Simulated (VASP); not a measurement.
# RbLuS2 (P6/mmm) in VASP: relaxation of cell and atoms with PBE

Aim: the relaxation of cell and atoms of RbLuS2 with PBE.

All numbers are computed with VASP 6.6.1; they aren't measurements. Logs are shortened: lines on timing, memory, paths and dates and some standing lists are left out, and cuts for length are marked.

## 1. The cell of the first run

The structure is hexagonal, space group P6/mmm (No. 191). The conventional cell has a = 4.217 Å, b = 4.217 Å, c = 7.014 Å, α = 90.00°, β = 90.00°, γ = 120.00°. Rb (site symmetry 6/mmm) is surrounded by 2 Lu at 3.51 Å. Around Lu (site symmetry 6/mmm) lie 6 S at 2.43 Å. S (site symmetry -6m2) is surrounded by 3 S at 2.43 Å and 3 Lu at 2.43 Å.

The cell was built by a generator and needn't be a form met in nature.

## 2. Relaxation of cell and atoms, PBE (random cell by space group and Wyckoff sites (P6/mmm, No. 191))

The input, INCAR:

```
PREC = Accurate ; ENCUT = 600
EDIFF = 1E-6 ; ISMEAR = 0
SIGMA = 0.1 ; LREAL = False
LASPH = True ; NELM = 100
ALGO = Normal ; ISIF = 3
LWAVE = False ; LCHARG = False
GGA = PE ; IBRION = 2
NSW = 90 ; EDIFFG = -0.04
```

The input, KPOINTS:

```
Automatic mesh
0
Gamma
  6 6 4
```

The input, POSCAR:

```
RbLuS2
1.0
    4.2170779800      0.0000000000      0.0000000000
   -2.1085389900      3.6520966600      0.0000000000
    0.0000000000      0.0000000000      7.0137037900
Rb Lu S
1 1 2
Direct
    0.0000000000      0.0000000000      0.0000000000
    0.0000000000      0.0000000000      0.5000000000
    0.3333333300      0.6666666700      0.5000000000
    0.6666666700      0.3333333300      0.5000000000
```

Potentials or basis: VASP PAW PBE potentials, release 64 (Rb_sv, Lu, S).

On the command line:

```
cat potpaw_PBE.64/Rb_sv/POTCAR potpaw_PBE.64/Lu/POTCAR potpaw_PBE.64/S/POTCAR > POTCAR
mpirun -np 1 vasp_std > vasp.out
```

OUTCAR:

```text
PREC = Accurate
   ENCUT = 600
   EDIFF = 1E-6
   ISMEAR = 0
   LREAL = False
   LASPH = True
   NELM = 100
   ISIF = 3
   GGA = PE
   IBRION = 2
   NSW = 90
   EDIFFG = -0.04

 ion  position               nearest neighbor table
   1  0.000  0.000  0.000-   2 3.51   2 3.51   4 4.27   3 4.27   3 4.27   4 4.27   3 4.27   3 4.27
                             4 4.27   4 4.27   4 4.27   4 4.27   3 4.27   3 4.27
   2  0.000  0.000  0.500-   3 2.43   4 2.43   3 2.43   4 2.43   4 2.43   3 2.43   1 3.51   1 3.51

   3  0.333  0.667  0.500-   4 2.43   2 2.43   4 2.43   2 2.43   2 2.43   4 2.43   1 4.27   1 4.27
                             1 4.27   1 4.27   1 4.27   1 4.27
   4  0.667  0.333  0.500-   3 2.43   2 2.43   3 2.43   2 2.43   2 2.43   3 2.43   1 4.27   1 4.27
                             1 4.27   1 4.27   1 4.27   1 4.27

  LATTYP: Found a hexagonal cell.
 ALAT       =     4.2170779800
 C/A-ratio  =     1.6631667290

  Lattice vectors:

 A1 = (   4.2170779800,   0.0000000000,   0.0000000000)
 A2 = (  -2.1085389900,   3.6520966600,   0.0000000000)
 A3 = (   0.0000000000,   0.0000000000,   7.0137037900)

Analysis of symmetry for initial positions (statically):
=====================================================================
 Subroutine PRICEL returns:
 Original cell was already a primitive cell.

 Routine SETGRP: Setting up the symmetry group for a
 hexagonal supercell.

 Subroutine GETGRP returns: Found 24 space group operations
 (whereof 24 operations were pure point group operations)
 out of a pool of 24 trial point group operations.

The static configuration has the point symmetry D_6h.

Analysis of symmetry for dynamics (positions and initial velocities):
=====================================================================
 Subroutine PRICEL returns:
 Original cell was already a primitive cell.

 Routine SETGRP: Setting up the symmetry group for a
 hexagonal supercell.

 Subroutine GETGRP returns: Found 24 space group operations
 (whereof 24 operations were pure point group operations)
 out of a pool of 24 trial point group operations.

The dynamic configuration has the point symmetry D_6h.

 Subroutine INISYM returns: Found 24 space group operations
 (whereof 24 operations are pure point group operations),
 and found     1 'primitive' translations

----------------------------------------------------------------------------------------

                                     Primitive cell

  volume of cell :     108.0193

  direct lattice vectors                    reciprocal lattice vectors
     4.217077980  0.000000000  0.000000000     0.237131019  0.136907658  0.000000000
    -2.108538990  3.652096660  0.000000000     0.000000000  0.273815316  0.000000000
     0.000000000  0.000000000  7.013703790     0.000000000  0.000000000  0.142578020

  length of vectors
     4.217077980  4.217077980  7.013703790     0.273815316  0.273815316  0.142578020

  position of ions in fractional coordinates (direct lattice)
     0.000000000  0.000000000  0.000000000
     0.000000000  0.000000000  0.500000000
     0.333333330  0.666666670  0.500000000
     0.666666670  0.333333330  0.500000000

  ion indices of the primitive-cell ions
   primitive index   ion index
                 1           1
                 2           2
                 3           3
                 4           4

----------------------------------------------------------------------------------------

 KPOINTS: Automatic mesh

Automatic generation of k-mesh.
 Grid dimensions read from file:
 generate k-points for:    6    6    4

 Generating k-lattice:

  Cartesian coordinates                     Fractional coordinates (reciprocal lattice)
     0.039521837  0.022817943  0.000000000     0.166666667  0.000000000  0.000000000
     0.000000000  0.045635886  0.000000000     0.000000000  0.166666667  0.000000000
     0.000000000  0.000000000  0.035644505     0.000000000  0.000000000  0.250000000

  Length of vectors
     0.045635886  0.045635886  0.035644505

  Shift w.r.t. Gamma in fractional coordinates (k-lattice)
     0.000000000  0.000000000  0.000000000

 Subroutine IBZKPT returns following result:
 ===========================================

 Found     21 irreducible k-points:

 Following reciprocal coordinates:
            Coordinates               Weight
  0.000000  0.000000  0.000000      1.000000
  0.166667  0.000000  0.000000      6.000000
  0.333333  0.000000  0.000000      6.000000
  0.500000  0.000000  0.000000      3.000000
  0.166667  0.166667  0.000000      6.000000
  0.333333  0.166667  0.000000     12.000000
[... 13 lines left out ...]
  0.333333  0.166667  0.500000     12.000000
  0.333333  0.333333  0.500000      2.000000
   k-points           NKPTS =     21   k-points in BZ     NKDIM =     21   number of bands    NBANDS=     27
   number of dos      NEDOS =    301   number of ions     NIONS =      4
   total plane-waves  NPLWV =  72576
   dimension x,y,z NGX =    36 NGY =   36 NGZ =   56
   dimension x,y,z NGXF=    72 NGYF=   72 NGZF=  112
   ions per type =               1   1   2
   NGX,Y,Z   is equivalent  to a cutoff of  14.19, 14.19, 13.27 a.u.
   NGXF,Y,Z  is equivalent  to a cutoff of  28.38, 28.38, 26.55 a.u.
 SYSTEM =  unknown system
   PREC   = accura    normal or accurate (medium, high low for compatibility)
   ISTART =      0    job   : 0-new  1-cont  2-samecut
   ICHARG =      2    charge: 1-file 2-atom 10-const
   ISPIN  =      1    spin polarized calculation?
   LNONCOLLINEAR =      F non collinear calculations
   LSORBIT =      F    spin-orbit coupling
   LASPH  =      T    aspherical Exc in radial PAW
   ENCUT  =  600.0 eV  44.10 Ry    6.64 a.u.   8.42  8.42 14.01*2*pi/ulx,y,z
   NELM   =    100;   NELMIN=  2; NELMDL= -5     # of ELM steps
   EDIFF  = 0.1E-05   stopping-criterion for ELM
   LREAL  =      F    real-space projection
   EDIFFG = -.4E-01   stopping-criterion for IOM
   NSW    =     90    number of steps for IOM
   IBRION =      2    ionic relax: 0-MD 1-quasi-New 2-CG
   NFREE  =      1    steps in history (QN), initial steepest desc. (CG)
   ISIF   =      3    stress and relaxation
   ISYM   =      2    0-nonsym 1-usesym 2-fastsym
   POTIM  = 0.5000    time-step for ionic-motion
   TEBEG  =    0.0;   TEEND  =   0.0 temperature during run
   PSTRESS=    0.0 pullay stress
   NELECT =      46.0000    total number of electrons
   NUPDOWN=      -1.0000    fix difference up-down
   EMIN   =  10.00;   EMAX   =-10.00  energy-range for DOS
   EFERMI =   0.00;   METHOD = LEGACY
   ISMEAR =     0;   SIGMA  =   0.10  broadening in eV -4-tet -1-fermi 0-gaus
   EFERMI_NEDOS =   21; number of points for ismear=-14 and -15
   IALGO  =     38    algorithm
   IMIX   =      4    mixing-type and parameters
     AMIX     =   0.40;   BMIX     =  1.00
     AMIX_MAG =   1.60;   BMIX_MAG =  1.00
  volume/ion in A,a.u.               =      27.00       182.24
  Fermi-wavevector in a.u.,A,eV,Ry     =   1.231668  2.327515 20.640122  1.517006
  Thomas-Fermi vector in A             =   2.366469
   LORBIT       =      0    0 simple, 1 ext, 2 COOP (PROOUT), +10 PAW based schemes
   GGA     = PE    functional components
   LHFCALC =     F    Hartree Fock is set to
   AEXX    =    0.0000 exact exchange contribution
   IVDW    =     0    specifies the selected vdW correction
   LEPSILON=     F    determine dielectric tensor
   LRPA    =     F    only Hartree local field effects (RPA)
 conjugate gradient relaxation of ions
 non-spin polarized calculation
 Gauss-broadening in eV      SIGMA  =   0.10
  energy-cutoff  :      600.00
  volume of cell :      108.02
 maximum number of plane-waves:      3647
 NGX is ok and might be reduce to    36
   NGX = 17   NGY = 17   NGZ = 29

--------------------------------------- Ionic step        1  -------------------------------------------

 number of electron      45.9999994 magnetization

 Free energy of the ion-electron system (eV)
  ---------------------------------------------------
  ext. energy  EPLUGINS =         0.00000000
  ---------------------------------------------------
  free energy    TOTEN  =       -13.21376625 eV

  energy without entropy =      -13.20594061  energy(sigma->0) =      -13.20985343

------------------------ aborting loop because EDIFF is reached ----------------------------------------

  FORCE on cell =-STRESS in cart. coord.  units (eV):
  Direction    XX          YY          ZZ          XY          YZ          ZX
  --------------------------------------------------------------------------------------
  -------------------------------------------------------------------------------------
  Total       23.0053068     23.0053068      1.4151150      0.0000000     -0.0000000      0.0000000
  in kB      341.2222141    341.2222140     20.9894476      0.0000000     -0.0000000      0.0000000
  external PRESSURE =     234.4779586 kB  Pullay stress =       0.0000000 kB

 VOLUME and BASIS-vectors are now :
 -----------------------------------------------------------------------------
  energy-cutoff  :      600.00
  volume of cell :      108.02
      direct lattice vectors                 reciprocal lattice vectors
     4.217077980  0.000000000  0.000000000     0.237131019  0.136907658  0.000000000
    -2.108538990  3.652096660  0.000000000     0.000000000  0.273815316  0.000000000
     0.000000000  0.000000000  7.013703790     0.000000000  0.000000000  0.142578020

 POSITION                                       TOTAL-FORCE (eV/Angst)
 -----------------------------------------------------------------------------------
      0.00000      0.00000      0.00000        -0.000000      0.000000     -0.000000
      0.00000      0.00000      3.50685        -0.000000      0.000000     -0.000000
     -0.00000      2.43473      3.50685        -0.000000     -0.000000     -0.000000
      2.10854      1.21737      3.50685         0.000000      0.000000      0.000000
 -----------------------------------------------------------------------------------
    total drift:                               -0.000000      0.000000      0.000000

  FREE ENERGIE OF THE ION-ELECTRON SYSTEM (eV)
  ---------------------------------------------------
  free  energy   TOTEN  =       -13.2137662517 eV
[... 131 lines left out ...]
 VOLUME and BASIS-vectors are now :
 -----------------------------------------------------------------------------
  energy-cutoff  :      600.00
  volume of cell :      143.20
      direct lattice vectors                 reciprocal lattice vectors
     4.818186373 -0.000000000  0.000000000     0.207546974  0.119827301  0.000000000
    -2.409093186  4.172671798 -0.000000000     0.000000000  0.239654602  0.000000000
     0.000000000 -0.000000000  7.122520524    -0.000000000  0.000000000  0.140399736

 POSITION                                       TOTAL-FORCE (eV/Angst)
 -----------------------------------------------------------------------------------
      2.40909      4.17267      7.12252        -0.000000     -0.000000     -0.000000
      2.40909      4.17267      3.56126        -0.000000     -0.000000     -0.000000
     -0.00000      2.78178      3.56126        -0.000000      0.000000      0.000000
      2.40909      1.39089      3.56126         0.000000     -0.000000     -0.000000
 -----------------------------------------------------------------------------------
    total drift:                               -0.000000      0.000000      0.000000

  FREE ENERGIE OF THE ION-ELECTRON SYSTEM (eV)
  ---------------------------------------------------
  free  energy   TOTEN  =       -15.9446791601 eV

  energy  without entropy=      -15.9352144800  energy(sigma->0) =      -15.93994682

--------------------------------------- Ionic step        6  -------------------------------------------

 number of electron      46.0000004 magnetization

 Free energy of the ion-electron system (eV)
  ---------------------------------------------------
  ext. energy  EPLUGINS =         0.00000000
  ---------------------------------------------------
  free energy    TOTEN  =       -15.95074236 eV

  energy without entropy =      -15.94093752  energy(sigma->0) =      -15.94583994

 E-fermi :   1.9583     XC(G=0):  -7.6951

 val. band max:        1.9493025171   @ k =   0.5000   0.0000   0.0000
 cond. band min:       2.0320007616   @ k =   0.3333   0.3333   0.0000
 fundamental gap:      0.0826982445
 Fermi energy:         1.9582790346

 k-point     1 :       0.0000    0.0000    0.0000
  band No.  band energies     occupation
      1     -54.6028      2.00000
      2     -27.1761      2.00000
      3     -25.6174      2.00000
      4     -25.1058      2.00000
      5     -25.1058      2.00000
      6     -11.7424      2.00000
[... 19 lines left out ...]
     26       3.9903      0.00000
     27       3.9903      0.00000
[... 611 lines left out ...]
 VOLUME and BASIS-vectors are now :
 -----------------------------------------------------------------------------
  energy-cutoff  :      600.00
  volume of cell :      145.95
      direct lattice vectors                 reciprocal lattice vectors
     4.816508052 -0.000000000  0.000000000     0.207619294  0.119869055  0.000000000
    -2.408254026  4.171218330 -0.000000000     0.000000000  0.239738110  0.000000000
     0.000000000 -0.000000000  7.264308720    -0.000000000  0.000000000  0.137659348

 POSITION                                       TOTAL-FORCE (eV/Angst)
 -----------------------------------------------------------------------------------
      0.00000      0.00000      0.00000        -0.000000      0.000000     -0.000000
      0.00000     -0.00000      3.63215        -0.000000     -0.000000     -0.000000
     -0.00000      2.78081      3.63215         0.000000     -0.000000     -0.000000
      2.40825      1.39041      3.63215         0.000000      0.000000      0.000000
 -----------------------------------------------------------------------------------
    total drift:                               -0.000000      0.000000      0.000000

  FREE ENERGIE OF THE ION-ELECTRON SYSTEM (eV)
  ---------------------------------------------------
  free  energy   TOTEN  =       -15.9507423561 eV

  energy  without entropy=      -15.9409375211  energy(sigma->0) =      -15.94583994

 reached required accuracy - stopping structural energy minimisation
```

It took 5.8 min on 1 thread of AMD EPYC 9R45 (Zen 5), shared host; peak memory 0.28 GiB.

What came out:

```
Free energy                            : -15.9507 eV
Relaxed volume                         : 36.49 Å³/atom
Relaxed cell                           : a = 4.817 Å, b = 4.817 Å, c = 7.264 Å, α = 90.00°, β = 90.00°, γ = 120.00°
Space group after relaxing (to 0.05 Å) : P6/mmm (No. 191)
Energy gained by relaxing              : 684.2 meV/atom
Ionic steps                            : 6
Pressure after relaxing                : 0.1 GPa
Band gap on the k mesh                 : none (metal or under the smearing width)
```

Stress tensor (GPa, compression positive):
```
0.02 0.00 0.00
0.00 0.02 0.00
0.00 0.00 0.13
```

Step by step:
| step | energy change (eV) | largest force (eV/Å) | pressure (GPa) | volume (Å³) |
| --- | --- | --- | --- | --- |
| 1 | 0.0000 | 0.0000 | 23.45 | 108.02 |
| 2 | -1.5997 | 0.0000 | -5.20 | 179.29 |
| 3 | -2.7266 | 0.0000 | -0.06 | 143.03 |
| 4 | -2.7272 | 0.0000 | 0.23 | 142.28 |
| 5 | -2.7309 | 0.0000 | 0.20 | 143.20 |
| 6 | -2.7370 | 0.0000 | 0.05 | 145.95 |

Final structure:
```xyz
4
Lattice="4.8165 0.0000 0.0000 -2.4083 4.1712 0.0000 0.0000 0.0000 7.2643" Properties=species:S:1:pos:R:3 pbc="T T T"
Rb    0.0000    0.0000    0.0000
Lu    0.0000    0.0000    3.6322
S     0.0000    2.7808    3.6322
S     2.4083    1.3904    3.6322
```

Caveat: the volume moved by over 15 % at a fixed basis, so the end points are rough. Spin-orbit coupling is left out, which matters for the levels of Lu.
